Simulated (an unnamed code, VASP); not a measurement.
# PtSe2 in two plane-wave programs, part 2 of 2

Aim: how closely do two programs agree when they are given the same cell, functional and k mesh? The cell is taken from a series of runs on this material, whose earlier steps may have relaxed, scaled, displaced or heated it; both programs get it as it stands.

VASP 6.6.1 and the unnamed code.

So far: The structure; VASP: zone-centre phonons, PBE.

## Step 3: unnamed code: zone-centre phonons, PBE

Level of this step: the unnamed code beside VASP: Kohn-Sham DFT, plane waves, PBE (unnamed code).

The unnamed code runs on its PAW soft_1 files.

The same cell, functional, mesh and smearing now go to the unnamed code, which takes its cutoff from its data sets.

Input file input.yaml:

```yaml
crystal:
  lattice:
    - [3.6356522759, 0.0, 0.0]
    - [-1.817826138, 3.2430242472, 0.0]
    - [0.0, 0.0, 30.46]
  atoms:
    - { symbol: Pt, position: [0.3392100969, 0.6784201938, 0.3282994091] }
    - { symbol: Se, position: [0.6637282849, 0.3274565697, 0.375569462] }
    - { symbol: Se, position: [0.6637282849, 0.3274565697, 0.2810293561] }
  periodic: [true, true, false]
kpoints:
  mp_grid: { grid: [15, 15, 1] }
hamiltonian:
  xc: pbe
  pseudopotentials: { kind: paw, paw: { folder: soft_1 } }
scf:
  occupations: { method: methfessel_paxton, width: 0.2 }
output:
  eigenvalues: true
phonons:
  method: dfpt
```

Started as:

```sh
$ dft run input.yaml --threads 4 --pin off --max-ram 16384MiB --backend cpu --events-out ev --progress --plain --runs-dir out
```

Numbers of over 12 decimals in the logs are rounded to 6 here.

What it wrote:

```text
Warning: crystal.symmetry: narrowed to the stabiliser of the run's FFT grids — unitary ops 4 → 2. A phonons.method: dfpt run fills in the rows of the dynamical matrix that it does not solve by its symmetry operations, which is exact only for operations that map its FFT grids onto themselves: filled in by any other, the frequencies could depend on the order in which like atoms are typed, or, by more than the grids' own error, on where the crystal sits among the grids' points. Excluded: 2 operations. The run can therefore solve more perturbations, solve them on more k-points, or both, and cost more. [rest of the remark cut]
Engine: dft, aarch64-unknown-linux-gnu
Pseudopotentials: kind: paw
Pseudopotential: Pt, paw, valence charge 18, recommended cutoff 420 eV (normal), soft_1/Pt.paw
Pseudopotential: Se, paw, valence charge 16, recommended cutoff 420 eV (normal), soft_1/Se.paw
Functional definition: PBE
  parameter kappa = 0.804
  parameter beta = 0.066725
  exchange = pbe_x(kappa = kappa, mu = beta*pi^2/3)
  correlation = pbe_c(beta = beta)
Crystal: 3 atoms, lattice volume = 359.139 Å³
Basis set: ecut = 420 eV, 7009 PW (Γ), exchange–correlation on 50×50×432 points (8 copies of the dense FFT grid, shifted against one another)
Bands: 30, of which v1, the nominal top of the filled ones, is band 25 counted from 1 (24 counted from 0)
Symmetry: 4 space group operations
k-points: 64 of 225 (irreducible under 2 space group operations, time reversal used)
Non-local potential: Pt, projectors of the file, l = 0: 3, l = 1: 2, l = 2: 2, l = 3: 1
Non-local potential: Se, projectors of the file, l = 0: 2, l = 1: 2, l = 2: 3, l = 3: 1
PAW form: soft (Blöchl's): semilocal exchange-correlation on the pseudo side does not see the compensation charge
PAW one-centre angular grid: Pt, 590 points (default); XC on 64 Gauss nodes
PAW one-centre angular grid: Se, 590 points (default); XC on 64 Gauss nodes
Initial density: superposition of atomic densities (neutral atoms: chi_scale 0, normalization atom)
Initial wavefunctions: pseudopotential atomic-orbital guess
Functional: x = pbe(κ = 0.804, μ = 0.219515), c = pbe(β = 0.066725)
SCF iter   1: F=—  HF=-23463.222077 eV  |F-HF|=—  |Δ(HF+E_count)|=         —  Δρ=2.76e-2  dr2=2.98e0  ethr=3.10e-3  ⟨swp⟩=11.4  Hψ=10905  notcnv=0
preconditioner: auto → LDOS  [metal: Δε(μ)=0.013 eV  Ē_g=8.765 eV  σ=0.200 eV  W_gap=0.06  n_scr=24 (ndim 8)  ℏωp=9.2 eV  f_vac=0.782  D(μ)=2.42/eV (n_scr^D=10)  β→1.0]
SCF iter   2: F=—  HF=-23462.769677 eV  |F-HF|=—  |Δ(HF+E_count)|=   4.52e-1  S|Δr|=    0.00e0  Δρ=8.08e-3  dr2=2.31e-1  ethr=3.10e-3  ⟨swp⟩=3.0  Hψ=5027  notcnv=0  defer=1
SCF iter   3: F=—  HF=-23462.712763 eV  |F-HF|=—  |Δ(HF+E_count)|=   5.69e-2  S|Δr|=    0.00e0  Δρ=3.40e-3  dr2=5.36e-2  ethr=4.62e-4  ⟨swp⟩=3.0  Hψ=4453  notcnv=0  defer=1
SCF iter   4: F=—  HF=-23462.697717 eV  |F-HF|=—  |Δ(HF+E_count)|=   1.50e-2  S|Δr|=    0.00e0  Δρ=1.24e-3  dr2=6.87e-3  ethr=1.07e-4  ⟨swp⟩=4.0  Hψ=5104  notcnv=0
SCF iter   5: F=—  HF=-23462.696442 eV  |F-HF|=—  |Δ(HF+E_count)|=   1.27e-3  S|Δr|=    0.00e0  Δρ=1.96e-4  dr2=1.70e-4  ethr=1.37e-5  ⟨swp⟩=2.6  Hψ=3202  notcnv=0
SCF iter   6: F=—  HF=-23462.696482 eV  |F-HF|=—  |Δ(HF+E_count)|=   3.95e-5  S|Δr|=    0.00e0  Δρ=3.96e-5  dr2=9.00e-6  ethr=3.41e-7  ⟨swp⟩=3.2  Hψ=4003  notcnv=0
SCF iter   7: F=—  HF=-23462.696487 eV  |F-HF|=—  |Δ(HF+E_count)|=   4.65e-6  S|Δr|=    0.00e0  Δρ=6.51e-6  dr2=1.64e-7  ethr=1.80e-8  ⟨swp⟩=3.1  Hψ=3384  notcnv=0
SCF iter   8: F=—  HF=-23462.696584 eV  |F-HF|=—  |Δ(HF+E_count)|=   9.71e-5  S|Δr|=    0.00e0  Δρ=1.61e-6  dr2=1.32e-8  ethr=3.28e-10  ⟨swp⟩=4.0  Hψ=4638  notcnv=0
SCF iter   9: F=—  HF=-23462.696584 eV  |F-HF|=—  |Δ(HF+E_count)|=   3.60e-8  S|Δr|=    0.00e0  Δρ=4.58e-7  dr2=1.53e-9  ethr=2.64e-11  ⟨swp⟩=3.1  Hψ=3916  notcnv=0
SCF iter  10: F=—  HF=-23462.696584 eV  |F-HF|=—  |Δ(HF+E_count)|=   1.36e-8  S|Δr|=    0.00e0  Δρ=1.75e-7  dr2=1.93e-10  ethr=3.06e-12  ⟨swp⟩=3.2  Hψ=3481  notcnv=0
SCF iter  11: F=—  HF=-23462.696584 eV  |F-HF|=—  |Δ(HF+E_count)|=  6.69e-10  S|Δr|=    0.00e0  Δρ=6.04e-8  dr2=1.82e-11  ethr=1.00e-12  ⟨swp⟩=3.0  Hψ=3177  notcnv=0
SCF iter  12: F=-23462.696584 eV  HF=-23462.696584 eV  |F-HF|=1.09e-10  |Δ(HF+E_count)|=  3.17e-10  S|Δr|=    0.00e0  Δρ=1.02e-8  dr2=6.12e-13  ethr=1.00e-12  ⟨swp⟩=14.6  Hψ=13413  notcnv=0
SCF 1 converged in 12 iterations: F = -23462.696584 eV  dr2 = 6.12e-13
  greatest PAW one-centre occupation: 1.000 electrons in one spin orbital (limit 2), on the Pt atom at site 0 (counted from 0), in its partial waves of l = 0
DFPT response loops at Γ: preconditioner auto → none (partly filled bands, converged f_vac=0.784); β = 0.50; Broyden in place of MSR1
SCF converged after 12 iterations
Stability not checked: this state was not tested for a lower state beside it, because cold or Methfessel-Paxton smearing, or corrected tetrahedra, fill the levels in a way that the test cannot read (fill_not_monotonic; see scf.lower_state_search)
Free energy (F): -23462.696584 eV
Harris-Foulkes:  -23462.696584 eV  (|F-HF|=1.09e-10)
Internal energy: -23462.694273 eV  (E = F + TS)
E sigma→0 (E₀):  -23462.696006 eV
Entropy (-TS):   -0.002310 eV (-0.770 meV/atom)
Fermi energy:    -4.674825 eV
Step filling:    the computed levels leave a gap of 0.0192 eV = 0.1 smearing widths at the electron count; against every level under it full and every level over it empty, smearing changes F+E_penalty+E_count by -1.426 meV and its σ→0 estimate by -0.849 meV
--- Per-component energies (eV) ---
  E_band       = -1841.877421
  E_kinetic    = 814.689751
  E_local      = -125881.118314  (includes V_loc(G=0)·N_el)
  E_nonlocal   = -502.815769
  E_hartree    = 62436.372836
  E_xc         = -400.286815
  E_vxc        = -449.113040  (∫ρ·V_xc dr)
  E_paw        = -13745.269604  (= ΣΔE_a)
  E_vpaw       = -696.265940  (= ΣTr[D̂ρ^β])
  E_aug_tail   = 0.000370  (compensation charges beyond the density's cutoff)
  E_ewald      = 53815.733270
  E_smearing   = -0.002310  (= −TS)
  E_closure    = -0.000000  (closes the sum)
  Σ components = -23462.696584   (vs F -23462.696584, Δ=0.00e0)
--- Band table (eV; the first three rows and the last of 64) ---
  k-point 0: bands = [... 21 lower, -7.0919, -5.9611, -4.2618, -4.1403, -4.0657, -3.7899, -2.2587, -0.4307, ... 1 higher]
  k-point 1: bands = [... 21 lower, -7.1517, -5.9152, -4.3650, -4.2467, -4.2144, -3.8944, -1.9630, -0.3724, ... 1 higher]
  k-point 2: bands = [... 21 lower, -7.3275, -5.8502, -4.7968, -4.6013, -4.1792, -4.0860, -1.3487 (-1.3487°), -0.2086, ... 1 higher]
  k-point 63: bands = [... 21 lower, -8.0867, -7.1000, -6.7473, -5.6382, -4.2718, -3.4582, -0.4592, 1.3651, ... 1 higher]
  ° read free of the cell's end (the report's vacuum.weakly_bound_levels)
--- Phonons (Γ-DFPT): 9 representative perturbations + reference, on 64 of 225 k-points (Σ response iterations 47) ---
  ASR residual: 4.991e-5 → 0.000e0 eV/Å²; symmetrization residual: 2.600e-5 eV/Å²
  The last average, over the group as it would stand without the narrowing to the FFT grids, took up to 1.057e-5 eV/Å² of the zone centre's force constants
  ASR residual per site (eV/Å²): 4.99e-5 2.62e-5 6.20e-6
  Γ frequencies (cm⁻¹): 0.00 0.00 0.00 95.30 98.89 100.06 108.83 128.18 190.04
  non-analytic LO–TO correction: not included (Born effective charges unavailable; polar crystals: no LO–TO splitting at Γ)
```

Wall time 4.7 min (4 threads of Arm Neoverse V1, shared host); peak memory 2.3 GiB.

## Step 4: Side by side

Known differences besides the potentials themselves: the unnamed code cuts the interaction across the vacuum, VASP repeats the sheet without a dipole correction; the data sets hold 50 valence electrons in the unnamed code (on its PAW soft_1 files) and 22 in VASP; the cutoff is 420 eV in the unnamed code and 500 eV in VASP. Total energies have different zeros and are not compared.

Both answers:

```tsv
quantity	unnamed code	VASP	difference
optical mode 1 (cm⁻¹)	95.3	96.1	-0.86 %
optical mode 2 (cm⁻¹)	98.9	99.7	-0.81 %
optical mode 3 (cm⁻¹)	100.1	101.1	-0.99 %
optical mode 4 (cm⁻¹)	108.8	110.3	-1.29 %
optical mode 5 (cm⁻¹)	128.2	129.2	-0.82 %
optical mode 6 (cm⁻¹)	190.0	190.7	-0.34 %
```

Modes are paired by rising frequency, not by their patterns, so a pair may set unlike modes beside each other; they are those without the splitting of longitudinal modes. Where the cell holds vacuum, a pressure given here is an average over it and none of the material.

## Step 5: Outcome

| Quantity | Value |
| --- | --- |
| r.m.s. difference of the optical zone-centre modes, each program's sorted by frequency (zone-centre phonons, PBE) | 0.99 cm⁻¹ |
| difference in optical mode 4 (zone-centre phonons, PBE) | -1.3 % |

**Reading.** The r.m.s. difference of the optical zone-centre modes, each program's sorted by frequency is 0.99 cm⁻¹ (zone-centre phonons, PBE). The data sets hold unlike numbers of valence electrons (50 in the unnamed code and 22 in VASP), so part of the differences may come from the potentials. Among the rows given in per cent, the largest difference of the zone-centre phonons, PBE pair is in optical mode 4, -1.3 %. How closely two codes agree says nothing of how well the functional describes the real material.

[Lines on the potential files, build, host, timing and source positions are cut from VASP's logs without a mark.]

[Logs are printed without paths, hosts, clocks, repeated set-up lines and the standing remarks that a program may print on its own settings, such as how far it seeks lower states.]

[Hosts, paths, dates, database ids (printed as entryN), source tags and the programs' standing remarks are cut or masked in the printed files.]

[VASP runs that did not converge can be left out without a line of their own.]
